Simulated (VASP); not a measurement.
Computed with vdW-DF2, VASP's PBE PAW potentials (set 64) (plane waves; VASP).

VASP ran on this input.

### INCAR
```
SYSTEM = TlCl
PREC = Accurate
ENCUT = 520
EDIFF = 1E-7
NELM = 100
ALGO = Normal
LREAL = .FALSE.
LASPH = .TRUE.
ISMEAR = 0
SIGMA = 0.05
GGA = ML
ZAB_VDW = -1.8867
LUSE_VDW = .TRUE.
AGGAC = 0.0
LMAXMIX = 4
LWAVE = .FALSE.
LCHARG = .FALSE.
ISIF = 2
```

KPOINTS:
```
Automatic mesh
0
Gamma
7 7 7
0 0 0
```

**POSCAR**
```
TlCl
1
    4.0489274526     0.0000000000     0.0000000000
    0.0000000000     4.0489274526     0.0000000000
    0.0000000000     0.0000000000     4.0489274526
Tl Cl
1 1
Direct
  0.0000000000   0.0000000000   0.0000000000
  0.5000000000   0.5000000000   0.5000000000
```

POTCAR, in this order: Tl_d Cl (PBE.64 set). Program: vasp_std.

Output

OUTCAR:
```
 ion  position               nearest neighbor table
   1  0.000  0.000  0.000-
   2  0.500  0.500  0.500-
  LATTYP: Found a simple cubic cell.
 ALAT       =     4.0489274526
 Subroutine PRICEL returns:
 Original cell was already a primitive cell.
 Subroutine GETGRP returns: Found 48 space group operations
The static configuration has the point symmetry O_h .
The dynamic configuration has the point symmetry O_h .
 Subroutine INISYM returns: Found 48 space group operations
 Subroutine IBZKPT returns following result:
 Found     20 irreducible k-points:

 Following reciprocal coordinates:
            Coordinates               Weight
  0.000000  0.000000  0.000000      1.000000
  0.142857  0.000000  0.000000      6.000000
  0.285714  0.000000  0.000000      6.000000
  0.428571  0.000000  0.000000      6.000000
  0.142857  0.142857  0.000000     12.000000
  0.285714  0.142857  0.000000     24.000000
  0.428571  0.142857  0.000000     24.000000
  0.285714  0.285714  0.000000     12.000000
  0.428571  0.285714  0.000000     24.000000
  0.428571  0.428571  0.000000     12.000000
  0.142857  0.142857  0.142857      8.000000
  0.285714  0.142857  0.142857     24.000000
  0.428571  0.142857  0.142857     24.000000
  0.285714  0.285714  0.142857     24.000000
  0.428571  0.285714  0.142857     48.000000
  0.428571  0.428571  0.142857     24.000000
  0.285714  0.285714  0.285714      8.000000
  0.428571  0.285714  0.285714     24.000000
  0.428571  0.428571  0.285714     24.000000
  0.428571  0.428571  0.428571      8.000000
   k-points           NKPTS =     20   k-points in BZ     NKDIM =     20   number of bands    NBANDS=     14
   number of dos      NEDOS =    301   number of ions     NIONS =      2
   total plane-waves  NPLWV =  27000
   dimension x,y,z NGX =    30 NGY =   30 NGZ =   30
   dimension x,y,z NGXF=    60 NGYF=   60 NGZF=   60
   ions per type =               1   1
   PREC   = accura    normal or accurate (medium, high low for compatibility)
   ISTART =      0    job   : 0-new  1-cont  2-samecut
   ICHARG =      2    charge: 1-file 2-atom 10-const
   ISPIN  =      1    spin polarized calculation?
   LNONCOLLINEAR =      F non collinear calculations
   LSORBIT =      F    spin-orbit coupling
   INIWAV =      1    electr: 0-lowe 1-rand  2-diag
   ENCUT  =  520.0 eV  38.22 Ry    6.18 a.u.   7.53  7.53  7.53*2*pi/ulx,y,z
   NELM   =    100;   NELMIN=  2; NELMDL= -5     # of ELM steps
   EDIFF  = 0.1E-06   stopping-criterion for ELM
   LREAL  =      F    real-space projection
   NLSPLINE    = F    spline interpolate recip. space projectors
   LMAXMIX     =    4 max onsite mixed and CHGCAR
   VOSKOWN=      0    Vosko Wilk Nusair interpolation
   EDIFFG = 0.1E-05   stopping-criterion for IOM
   NSW    =      0    number of steps for IOM
   NBLOCK =      1;   KBLOCK =      1    inner block; outer block
   IBRION =     -1    ionic relax: 0-MD 1-quasi-New 2-CG
   NFREE  =      0    steps in history (QN), initial steepest desc. (CG)
   ISIF   =      2    stress and relaxation
   ISYM   =      2    0-nonsym 1-usesym 2-fastsym
   TEIN   =    0.0    initial temperature
   TEBEG  =    0.0;   TEEND  =   0.0 temperature during run
   SMASS  =  -3.00    Nose mass-parameter (am)
   PSTRESS=    0.0 pullay stress
   NELECT =      20.0000    total number of electrons
   EFERMI =   0.00;   METHOD = LEGACY
   ISMEAR =     0;   SIGMA  =   0.05  broadening in eV -4-tet -1-fermi 0-gaus
   IALGO  =     38    algorithm
   LDIAG  =      T    sub-space diagonalisation (order eigenvalues)
   IMIX   =      4    mixing-type and parameters
     AMIX     =   0.40;   BMIX     =  1.00
     AMIX_MAG =   1.60;   BMIX_MAG =  1.00
...
```

File OSZICAR:
```
       N       E                     dE             d eps       ncg     rms          rms(c)
DAV:   1     0.103267245255E+03    0.10327E+03   -0.98965E+03   592   0.122E+03
DAV:   2     0.283120085742E+01   -0.10044E+03   -0.96288E+02   692   0.243E+02
DAV:   3    -0.229471028242E+01   -0.51259E+01   -0.51123E+01   614   0.494E+01
DAV:   4    -0.233399739632E+01   -0.39287E-01   -0.39284E-01   698   0.527E+00
DAV:   5    -0.233456665722E+01   -0.56926E-03   -0.56926E-03   674   0.611E-01    0.293E+00
DAV:   6    -0.167772103397E+01    0.65685E+00   -0.13533E+00   626   0.688E+00    0.172E+00
DAV:   7    -0.162785164310E+01    0.49869E-01   -0.28288E-01   578   0.292E+00    0.126E+00
DAV:   8    -0.162234365868E+01    0.55080E-02   -0.49092E-02   578   0.163E+00    0.228E-01
DAV:   9    -0.162079816671E+01    0.15455E-02   -0.67388E-03   686   0.448E-01    0.135E-01
DAV:  10    -0.162114791599E+01   -0.34975E-03   -0.10105E-03   578   0.245E-01    0.391E-02
DAV:  11    -0.162117305339E+01   -0.25137E-04   -0.70325E-05   608   0.817E-02    0.899E-03
DAV:  12    -0.162117741001E+01   -0.43566E-05   -0.49777E-06   608   0.234E-02    0.533E-03
DAV:  13    -0.162117740356E+01    0.64533E-08   -0.66352E-07   626   0.798E-03
   1 F= -.16211774E+01 E0= -.16211774E+01  d E =-.134843E-12
```

OUTCAR:
```
------------------------ aborting loop because EDIFF is reached ----------------------------------------
  FORCE on cell =-STRESS in cart. coord.  units (eV):
  Direction    XX          YY          ZZ          XY          YZ          ZX
  --------------------------------------------------------------------------------------
  Total       -0.4907161     -0.4907161     -0.4907161     -0.0000000     -0.0000000     -0.0000000
  in kB      -11.8446144    -11.8446144    -11.8446144     -0.0000000     -0.0000000     -0.0000000
  external PRESSURE =     -11.8446144 kB  Pullay stress =       0.0000000 kB
  volume of cell :       66.38
      direct lattice vectors                 reciprocal lattice vectors
     4.048927453  0.000000000  0.000000000     0.246978987  0.000000000  0.000000000
     0.000000000  4.048927453  0.000000000     0.000000000  0.246978987  0.000000000
     0.000000000  0.000000000  4.048927453     0.000000000  0.000000000  0.246978987
  FREE ENERGIE OF THE ION-ELECTRON SYSTEM (eV)
  ---------------------------------------------------
  free  energy   TOTEN  =        -1.6211774036 eV

  energy  without entropy=       -1.6211774036  energy(sigma->0) =       -1.62117740
```
(Selected blocks of OUTCAR.)

The compound is TlCl in the CsCl type structure. This cell is one point of a volume scan, at 1.06 of the reference volume.
